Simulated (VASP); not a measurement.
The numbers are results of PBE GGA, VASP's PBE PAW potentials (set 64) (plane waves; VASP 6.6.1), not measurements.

VASP input:

### POSCAR
```
Au, (111) planes slid
1
    2.8849960000     0.0000000000     0.0000000000
   -1.4424980000     2.4984800000     0.0000000000
   -1.4424980000    -0.8328270000    21.2003020000
Au
9
Direct
  0.0000670000   0.0000330000   0.0001000000
  0.7408070000   0.3704040000   0.1112110000
  0.4815480000   0.7407740000   0.2223220000
  0.2222890000   0.1111440000   0.3334330000
  0.9630300000   0.4815150000   0.4445440000
  0.7037700000   0.8518850000   0.5556560000
  0.4445110000   0.2222560000   0.6667670000
  1.1852520000   0.5926260000   0.7778780000
  0.9259930000   0.9629960000   0.8889890000
```

KPOINTS:
```
Automatic mesh
0
Gamma
 14 14 2
0 0 0
```

INCAR:
```
ALGO = Normal
EDIFF = 1E-5
EDIFFG = -0.03
ENCUT = 400
GGA = PE
IBRION = 2
ISIF = 2
ISMEAR = 1
LASPH = .TRUE.
LCHARG = .FALSE.
LMAXMIX = 6
LREAL = Auto
LWAVE = .TRUE.
NELM = 100
NELMIN = 4
NSW = 40
PREC = Normal
SIGMA = 0.1
SYMPREC = 1E-4
SYSTEM = Au, (111) planes slid
```

POTCAR, in this order: Au (PBE.64 set). Program: vasp_std.

The run wrote:

OUTCAR:
```
 ion  position               nearest neighbor table
   1  0.000  0.000  0.000-   9 2.36   2 2.88   2 2.88   2 2.88
   2  0.741  0.370  0.111-   3 2.88   1 2.88   1 2.88   3 2.88   3 2.88   1 2.88
   3  0.482  0.741  0.222-   4 2.88   2 2.88   2 2.88   4 2.88   4 2.88   2 2.88
   4  0.222  0.111  0.333-   3 2.88   5 2.88   3 2.88   5 2.88   5 2.88   3 2.88
   5  0.963  0.482  0.445-   4 2.88   4 2.88   4 2.88   6 2.89   6 2.89   6 2.89
   6  0.704  0.852  0.556-   7 2.88   7 2.88   7 2.88   5 2.89   5 2.89   5 2.89
   7  0.445  0.222  0.667-   8 2.88   6 2.88   8 2.88   6 2.88   6 2.88   8 2.88
   8  0.185  0.593  0.778-   9 2.88   7 2.88   9 2.88   7 2.88   7 2.88   9 2.88
   9  0.926  0.963  0.889-   1 2.36   8 2.88   8 2.88   8 2.88
  LATTYP: Found a trigonal (rhomboedric) cell.
 ALAT       =    21.2656343941
 COS(alpha) =     0.9907975440
 Subroutine PRICEL returns:
 Original cell was already a primitive cell.
 Subroutine GETGRP returns: Found 12 space group operations
The static configuration has the point symmetry C_3v.
 The point group associated with its full space group is D_3d.
The dynamic configuration has the point symmetry C_3v.
 Subroutine INISYM returns: Found 12 space group operations
 Subroutine IBZKPT returns following result:
 Found    106 irreducible k-points:

 Following reciprocal coordinates:
            Coordinates               Weight
  0.000000  0.000000  0.000000      1.000000
  0.071429 -0.000000 -0.000000      2.000000
  0.142857 -0.000000  0.000000      2.000000
  0.214286 -0.000000  0.000000      2.000000
  0.285714 -0.000000 -0.000000      2.000000
  0.357143 -0.000000  0.000000      2.000000
  0.428571 -0.000000  0.000000      2.000000
  0.500000 -0.000000 -0.000000      3.000000
  0.000000  0.071429 -0.000000      4.000000
  0.071429  0.071429  0.000000      4.000000
  0.142857  0.071429 -0.000000      4.000000
  0.214286  0.071429  0.000000      4.000000
  0.285714  0.071429  0.000000      4.000000
  0.357143  0.071429 -0.000000      4.000000
  0.428571  0.071429  0.000000      8.000000
  0.000000  0.142857 -0.000000      4.000000
  0.071429  0.142857 -0.000000      4.000000
  0.142857  0.142857 -0.000000      4.000000
  0.214286  0.142857  0.000000      4.000000
  0.285714  0.142857  0.000000      4.000000
  0.357143  0.142857  0.000000      8.000000
  0.428571  0.142857  0.000000      2.000000
 -0.071429  0.142857  0.000000      2.000000
  0.000000  0.214286  0.000000      4.000000
  0.071429  0.214286  0.000000      4.000000
  0.142857  0.214286  0.000000      4.000000
  0.214286  0.214286  0.000000      4.000000
  0.285714  0.214286  0.000000      8.000000
  0.357143  0.214286 -0.000000      4.000000
 -0.142857  0.214286  0.000000      4.000000
  0.000000  0.285714 -0.000000      4.000000
  0.071429  0.285714  0.000000      4.000000
  0.142857  0.285714 -0.000000      4.000000
  0.214286  0.285714 -0.000000      8.000000
  0.285714  0.285714 -0.000000      4.000000
  0.357143  0.285714 -0.000000      2.000000
 -0.214286  0.285714  0.000000      4.000000
 -0.142857  0.285714 -0.000000      2.000000
  0.000000  0.357143  0.000000      4.000000
  0.071429  0.357143  0.000000      4.000000
   k-points           NKPTS =    106   k-points in BZ     NKDIM =    106   number of bands    NBANDS=     59
   number of dos      NEDOS =    301   number of ions     NIONS =      9
   total plane-waves  NPLWV =  21168
   dimension x,y,z NGX =    14 NGY =   14 NGZ =  108
   dimension x,y,z NGXF=    28 NGYF=   28 NGZF=  216
   ions per type =               9
   PREC   = normal    normal or accurate (medium, high low for compatibility)
   ISTART =      0    job   : 0-new  1-cont  2-samecut
   ICHARG =      2    charge: 1-file 2-atom 10-const
   ISPIN  =      1    spin polarized calculation?
...
```

**OSZICAR**
```
...
DAV:   4    -0.283627994411E+02    0.11161E-04   -0.10309E-04  8041   0.908E-02    0.127E-02
DAV:   5    -0.283627996870E+02   -0.24595E-06   -0.12379E-05  7130   0.201E-02
   4 F= -.28362800E+02 E0= -.28362354E+02  d E =-.451304E+00
       N       E                     dE             d eps       ncg     rms          rms(c)
DAV:   1    -0.283923051606E+02   -0.29506E-01   -0.15783E+01 12508   0.135E+01    0.609E-01
DAV:   2    -0.284054468701E+02   -0.13142E-01   -0.13258E-01 13353   0.180E+00    0.373E-01
DAV:   3    -0.284046915320E+02    0.75534E-03   -0.80287E-03 13659   0.640E-01    0.200E-01
DAV:   4    -0.284057307556E+02   -0.10392E-02   -0.20016E-02 14345   0.123E+00    0.284E-01
DAV:   5    -0.284042699075E+02    0.14608E-02   -0.11879E-02 17221   0.970E-01    0.521E-02
DAV:   6    -0.284041990341E+02    0.70873E-04   -0.45557E-04 13216   0.180E-01    0.278E-02
DAV:   7    -0.284041882939E+02    0.10740E-04   -0.60438E-05 12426   0.323E-02    0.151E-02
DAV:   8    -0.284041821513E+02    0.61427E-05   -0.17598E-05  7509   0.192E-02
   5 F= -.28404182E+02 E0= -.28403771E+02  d E =-.413825E-01
       N       E                     dE             d eps       ncg     rms          rms(c)
DAV:   1    -0.284084299967E+02   -0.42417E-02   -0.16550E+01 12508   0.139E+01    0.621E-01
DAV:   2    -0.284222172860E+02   -0.13787E-01   -0.13914E-01 13308   0.185E+00    0.375E-01
DAV:   3    -0.284213193713E+02    0.89791E-03   -0.75011E-03 13669   0.581E-01    0.205E-01
DAV:   4    -0.284224578341E+02   -0.11385E-02   -0.18503E-02 14543   0.117E+00    0.277E-01
DAV:   5    -0.284209981817E+02    0.14597E-02   -0.12323E-02 17025   0.980E-01    0.561E-02
DAV:   6    -0.284209119470E+02    0.86235E-04   -0.50739E-04 13315   0.194E-01    0.275E-02
DAV:   7    -0.284209020799E+02    0.98671E-05   -0.64010E-05 12753   0.333E-02
   6 F= -.28420902E+02 E0= -.28420524E+02  d E =-.581024E-01
       N       E                     dE             d eps       ncg     rms          rms(c)
DAV:   1    -0.284209576759E+02   -0.45729E-04   -0.24993E-01 12514   0.170E+00    0.779E-02
DAV:   2    -0.284211707389E+02   -0.21306E-03   -0.21497E-03 13171   0.227E-01    0.434E-02
DAV:   3    -0.284211591419E+02    0.11597E-04   -0.12362E-04 13732   0.644E-02    0.331E-02
DAV:   4    -0.284211752983E+02   -0.16156E-04   -0.27514E-04  8884   0.148E-01    0.280E-02
DAV:   5    -0.284211529596E+02    0.22339E-04   -0.13270E-04  8406   0.100E-01    0.546E-03
DAV:   6    -0.284211527112E+02    0.24841E-06   -0.66200E-06  7295   0.145E-02
   7 F= -.28421153E+02 E0= -.28420778E+02  d E =-.583530E-01
       N       E                     dE             d eps       ncg     rms          rms(c)
DAV:   1    -0.284292776174E+02   -0.81247E-02   -0.99466E+00 12508   0.109E+01    0.375E-01
DAV:   2    -0.284376443606E+02   -0.83667E-02   -0.83866E-02 13308   0.146E+00    0.265E-01
DAV:   3    -0.284370928314E+02    0.55153E-03   -0.31383E-03 13760   0.414E-01    0.126E-01
DAV:   4    -0.284377510571E+02   -0.65823E-03   -0.10202E-02 14004   0.860E-01    0.242E-01
DAV:   5    -0.284367649185E+02    0.98614E-03   -0.68867E-03 16128   0.734E-01    0.229E-02
DAV:   6    -0.284367756076E+02   -0.10689E-04   -0.32278E-04 13136   0.112E-01    0.248E-02
DAV:   7    -0.284367704134E+02    0.51942E-05   -0.20894E-05  8820   0.207E-02
   8 F= -.28436770E+02 E0= -.28436402E+02  d E =-.156177E-01
       N       E                     dE             d eps       ncg     rms          rms(c)
DAV:   1    -0.284359636354E+02    0.81197E-03   -0.88383E+00 12508   0.103E+01    0.357E-01
DAV:   2    -0.284434197479E+02   -0.74561E-02   -0.74717E-02 13306   0.137E+00    0.242E-01
DAV:   3    -0.284428526003E+02    0.56715E-03   -0.21743E-03 13666   0.283E-01    0.119E-01
DAV:   4    -0.284432376580E+02   -0.38506E-03   -0.54757E-03 14501   0.613E-01    0.187E-01
DAV:   5    -0.284426630321E+02    0.57463E-03   -0.46299E-03 15709   0.602E-01    0.242E-02
DAV:   6    -0.284426551872E+02    0.78449E-05   -0.23778E-04 13193   0.117E-01    0.208E-02
DAV:   7    -0.284426513973E+02    0.37899E-05   -0.19955E-05  8704   0.192E-02
   9 F= -.28442651E+02 E0= -.28442301E+02  d E =-.214987E-01
       N       E                     dE             d eps       ncg     rms          rms(c)
DAV:   1    -0.284425480710E+02    0.10712E-03   -0.37583E-01 12508   0.212E+00    0.742E-02
DAV:   2    -0.284428708149E+02   -0.32274E-03   -0.32317E-03 13214   0.282E-01    0.453E-02
DAV:   3    -0.284428486210E+02    0.22194E-04   -0.11425E-04 13861   0.542E-02    0.342E-02
DAV:   4    -0.284428745614E+02   -0.25940E-04   -0.32751E-04  8896   0.163E-01    0.322E-02
DAV:   5    -0.284428388636E+02    0.35698E-04   -0.21644E-04 10040   0.126E-01    0.449E-03
DAV:   6    -0.284428399592E+02   -0.10956E-05   -0.13681E-05  7724   0.164E-02
  10 F= -.28442840E+02 E0= -.28442494E+02  d E =-.216872E-01
       N       E                     dE             d eps       ncg     rms          rms(c)
DAV:   1    -0.284453411216E+02   -0.25023E-02   -0.83797E+00 12508   0.100E+01    0.363E-01
DAV:   2    -0.284523719181E+02   -0.70308E-02   -0.70338E-02 13394   0.137E+00    0.294E-01
DAV:   3    -0.284522023368E+02    0.16958E-03   -0.59226E-03 13824   0.671E-01    0.134E-01
DAV:   4    -0.284525272157E+02   -0.32488E-03   -0.14253E-02 13974   0.102E+00    0.260E-01
DAV:   5    -0.284515411401E+02    0.98608E-03   -0.63350E-03 14116   0.698E-01    0.208E-02
DAV:   6    -0.284515671440E+02   -0.26004E-04   -0.32864E-04 13059   0.880E-02    0.244E-02
DAV:   7    -0.284515609603E+02    0.61837E-05   -0.13181E-05  8138   0.175E-02
  11 F= -.28451561E+02 E0= -.28451199E+02  d E =-.872100E-02
       N       E                     dE             d eps       ncg     rms          rms(c)
DAV:   1    -0.284468193396E+02    0.47478E-02   -0.11303E+01 12508   0.116E+01    0.426E-01
DAV:   2    -0.284563101662E+02   -0.94908E-02   -0.94930E-02 13356   0.158E+00    0.336E-01
DAV:   3    -0.284560507493E+02    0.25942E-03   -0.73839E-03 13867   0.744E-01    0.153E-01
DAV:   4    -0.284565762209E+02   -0.52547E-03   -0.19148E-02 14004   0.119E+00    0.304E-01
DAV:   5    -0.284552121631E+02    0.13641E-02   -0.87282E-03 14205   0.817E-01    0.240E-02
DAV:   6    -0.284552441273E+02   -0.31964E-04   -0.43133E-04 13087   0.104E-01    0.283E-02
DAV:   7    -0.284552356754E+02    0.84519E-05   -0.18662E-05  8773   0.204E-02
  12 F= -.28455236E+02 E0= -.28454863E+02  d E =-.123957E-01
       N       E                     dE             d eps       ncg     rms          rms(c)
DAV:   1    -0.284545493277E+02    0.69480E-03   -0.24035E+00 12511   0.535E+00    0.246E-01
DAV:   2    -0.284566628377E+02   -0.21135E-02   -0.21372E-02 13277   0.722E-01    0.138E-01
DAV:   3    -0.284564998084E+02    0.16303E-03   -0.93726E-04 13483   0.145E-01    0.866E-02
DAV:   4    -0.284565586471E+02   -0.58839E-04   -0.79729E-04 13704   0.223E-01    0.576E-02
DAV:   5    -0.284565080784E+02    0.50569E-04   -0.10093E-03 14138   0.280E-01    0.344E-02
DAV:   6    -0.284564751263E+02    0.32952E-04   -0.15633E-04  8434   0.114E-01    0.102E-02
DAV:   7    -0.284564743480E+02    0.77825E-06   -0.28364E-05  9447   0.196E-02
  13 F= -.28456474E+02 E0= -.28456109E+02  d E =-.123867E-02
       N       E                     dE             d eps       ncg     rms          rms(c)
DAV:   1    -0.284564587187E+02    0.16408E-04   -0.12396E-01 12511   0.122E+00    0.559E-02
DAV:   2    -0.284565661794E+02   -0.10746E-03   -0.10889E-03 13359   0.164E-01    0.326E-02
DAV:   3    -0.284565599026E+02    0.62768E-05   -0.69730E-05 13203   0.582E-02    0.219E-02
DAV:   4    -0.284565654793E+02   -0.55767E-05   -0.13517E-04  8233   0.101E-01    0.234E-02
DAV:   5    -0.284565565454E+02    0.89339E-05   -0.82045E-05  8023   0.806E-02
  14 F= -.28456557E+02 E0= -.28456189E+02  d E =-.132087E-02
```

File OUTCAR:
```
------------------------ aborting loop because EDIFF is reached ----------------------------------------
  FORCE on cell =-STRESS in cart. coord.  units (eV):
  Direction    XX          YY          ZZ          XY          YZ          ZX
  --------------------------------------------------------------------------------------
  Total        9.5933440      9.5933453     12.5189623      0.0000000     -0.0000002      0.0000000
  in kB      100.5813499    100.5813639    131.2549754      0.0000000     -0.0000021      0.0000000
  external PRESSURE =     110.8058964 kB  Pullay stress =       0.0000000 kB
  volume of cell :      152.81
      direct lattice vectors                 reciprocal lattice vectors
     2.884996000  0.000000000  0.000000000     0.346620931  0.200121674  0.031446096
    -1.442498000  2.498480000  0.000000000     0.000000000  0.400243348  0.015723053
    -1.442498000 -0.832827000 21.200302000     0.000000000  0.000000000  0.047169139
 POSITION                                       TOTAL-FORCE (eV/Angst)
 -----------------------------------------------------------------------------------
      0.00000     -0.00000      0.15678         0.000000      0.000000     -0.005538
      1.44250      0.83283      2.48731         0.000000      0.000000     -0.008884
     -0.00000      1.66565      4.79954        -0.000000      0.000000     -0.001697
      0.00000     -0.00000      7.11060         0.000000     -0.000000      0.006279
      1.44250      0.83283      9.42447         0.000000      0.000000     -0.000000
     -0.00000      1.66565     11.73836        -0.000000      0.000000     -0.006279
     -0.00000      0.00000     14.04942         0.000000     -0.000000      0.001697
     -1.44250      0.83283     16.36164        -0.000000     -0.000000      0.008884
      0.00000      1.66565     18.69218        -0.000000     -0.000000      0.005538
 -----------------------------------------------------------------------------------
    total drift:                               -0.000589      0.000358      0.003275
  FREE ENERGIE OF THE ION-ELECTRON SYSTEM (eV)
  ---------------------------------------------------
  free  energy   TOTEN  =       -28.4565565454 eV

  energy  without entropy=      -28.4554546967  energy(sigma->0) =      -28.45618926

 reached required accuracy - stopping structural energy minimisation
```
(Selected blocks of OUTCAR.)

**CONTCAR**
```
Au, (111) planes slid
   1.00000000000000
     2.8849960000000001    0.0000000000000000    0.0000000000000000
    -1.4424980000000001    2.4984799999999998    0.0000000000000000
    -1.4424980000000001   -0.8328270000000000   21.2003020000000006
  Au
     9
Direct
     0.0049303036789344    0.0024646518394685    0.0073949555184029
     0.7448826277273691    0.3724418138636869    0.1173244415910562
     0.4842601001252430    0.7421300500626249    0.2263901501878679
     0.2236008576827498    0.1117999288413762    0.3354007865241189
     0.9630300000000034    0.4815150000000017    0.4445440000000005
     0.7024581423172523    0.8512290711586298    0.5536882134758796
     0.4417988998747521    0.2208999499373784    0.6626988498121307
     0.1811763722726258    0.5905881861363161    0.7717645584089421
     0.9211296963210652    0.9605643481605303    0.8816940444816026
```

OUTCAR:
```
 val. band max:        9.5070803826   @ k =   0.2143   0.0714   0.5000

 cond. band min:       9.5144582809   @ k =  -0.0714   0.1429   0.0000


 Fermi energy:         9.5108338274

 k-point     1 :       0.0000    0.0000    0.0000
  band No.  band energies     occupation
      1      -0.4773      2.00000
      2      -0.0948      2.00000
      3       0.1924      2.00000
      4       1.0589      2.00000
      5       1.2813      2.00000
      6       1.9746      2.00000
      7       2.0089      2.00000
      8       2.0821      2.00000
      9       2.4105      2.00000
     10       3.9566      2.00000
     11       4.5979      2.00000
     12       4.6156      2.00000
     13       4.6816      2.00000
     14       4.6816      2.00000
     15       4.6960      2.00000
     16       4.6961      2.00000
     17       4.7792      2.00000
     18       4.7792      2.00000
     19       4.7897      2.00000
     20       4.8270      2.00000
     21       4.8270      2.00000
     22       4.8424      2.00000
     23       4.8941      2.00000
     24       4.8941      2.00000
     25       4.9787      2.00000
     26       4.9788      2.00000
     27       4.9894      2.00000
     28       4.9894      2.00000
     29       5.1543      2.00000
     30       5.1543      2.00000
     31       5.2982      2.00000
     32       5.2982      2.00000
     33       5.5583      2.00000
     34       5.7445      2.00000
     35       6.2058      2.00000
     36       6.2058      2.00000
     37       6.2298      2.00000
     38       6.2298      2.00000
     39       6.2479      2.00000
     40       6.2479      2.00000
     41       6.3031      2.00000
     42       6.3031      2.00000
     43       6.6583      2.00000
     44       6.6583      2.00000
     45       6.6661      2.00000
     46       6.6661      2.00000
     47       7.2944      2.00000
     48       7.2944      2.00000
     49       7.3040      2.00000
     50       7.3040      2.00000
     51       7.6026      2.00000
...
```

Unless said otherwise, spin-orbit coupling is left out, though it shifts the bands of the heavy elements here.

The cell is a supercell, built from Au (fcc).
